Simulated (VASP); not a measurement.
A run of VASP 6.6.1:

File INCAR:

```
PREC = Accurate
ENCUT = 520
EDIFF = 1E-7
ISMEAR = 0
SIGMA = 0.03
LREAL = False
LASPH = True
NELM = 60
ALGO = Fast
ISIF = 2
LWAVE = False
LCHARG = True
LDIPOL = True
IDIPOL = 3
DIPOL = 0.5 0.5 0.500
GGA = PE
LVHAR = True
LVACPOTAV = True
KPAR = 8
```

KPOINTS

```
regular mesh
0
Gamma
  8 8 1
```

The input POSCAR:

```
Si5Br                                   
1.0
    3.8668983000      0.0000000000      0.0000000000
   -1.9334491000      3.3488322000      0.0000000000
    0.0000000000      0.0000000000     31.9185258000
  Si              Br            
    10     2
Direct
     0.0000000000000000    0.0000000000000000    0.2900703692562592
     0.6666669999999968    0.3333330000000032    0.3142175012552922
     0.6666669999999968    0.3333330000000032    0.3885418612632650
     0.3333330000000032    0.6666669999999968    0.4133523573137020
     0.3333330000000032    0.6666669999999968    0.4875969120033862
     0.0000000000000000    1.0000000000000000    0.5124062379966117
     1.0000000000000000    0.0000000000000000    0.5866476426862979
     0.6666669999999968    0.3333330000000032    0.6114581387367348
     0.6666669999999968    0.3333330000000032    0.6857824987447078
     0.3333330000000032    0.6666669999999968    0.7099296307437409
     0.3333330000000032    0.6666669999999968    0.7802139747164231
     0.0000000000000000    0.0000000000000000    0.2197860252835771
```

Potentials or basis: VASP PAW PBE potentials, release 64 (Si, Br).

Command:

```bash
$ cat potpaw_PBE.64/Si/POTCAR potpaw_PBE.64/Br/POTCAR > POTCAR
$ mpirun -np 8 vasp_std > vasp.out
```

Hardware: 8 MPI ranks on Intel(R) Xeon(R) Platinum 8559C (Emerald Rapids) (shared host).

Problem. How long does it take, and how much memory?

Solution. Wall time 86 s on 8 MPI ranks on Intel(R) Xeon(R) Platinum 8559C (Emerald Rapids), on a shared host, peak memory 0.54 GiB a rank. Counts: scf iterations 26, k points 10.
